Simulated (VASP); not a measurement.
NiAuS2:

```
CELL_PARAMETERS angstrom
0.00000 5.56708 0.00000
5.56708 0.00000 0.00000
2.78354 2.78354 -4.98029
ATOMIC_POSITIONS crystal
Au 0.00000 0.00000 0.00000
Au 0.75000 0.25000 0.50000
Ni 0.50000 0.50000 0.00000
Ni 0.25000 0.75000 0.50000
S 0.37500 0.42900 0.75000
S 0.57100 0.12500 0.25000
S 0.87500 0.82100 0.75000
S 0.17900 0.62500 0.25000
```

The cell was built by a generator and needn't be a form met in nature.

Base run:

- Program: VASP 6.6.1
- Functional: PBE
- Potentials or basis: VASP PAW PBE potentials, release 64 (Au, Ni, S)
- Cutoff: 520 eV
- k mesh: 4 × 4 × 4
- Occupations: fermi-dirac, width 0.0926 eV
- Spin: no spin polarisation
- Hubbard terms: Au d U = 6.0 eV

Its results: band gap on the k mesh none (metal or under the smearing width); pressure -0.5 GPa; largest force 0.104 eV/Å.

Question: The run is repeated on the same cell with these changes: hubbard terms from Au d U = 6.0 eV to none; further incar settings from ALGO = Normal; EDIFF = 1e-07; NBANDS = 43 to ALGO = Normal; EDIFF = 1e-06; NBANDS = 43. What comes out?

Answer: Band gap on the k mesh none (metal or under the smearing width); pressure -1.1 GPa; largest force 0.356 eV/Å.

Caveats: the run has no spin polarisation; U without spin polarisation on a metal has little footing (some runs).

Wall time of the runs with 8 atoms in the input: PBE+U single point, 1.7 min; PBE single point, 1.7 min. They ran on one MPI rank of Intel Xeon Platinum 8488C (Sapphire Rapids). Launch command: `mpirun -np 1 vasp_std > vasp.out`. The times give a sense of scale, and aren't a controlled comparison. The hosts were shared with other jobs, which can slow a run.
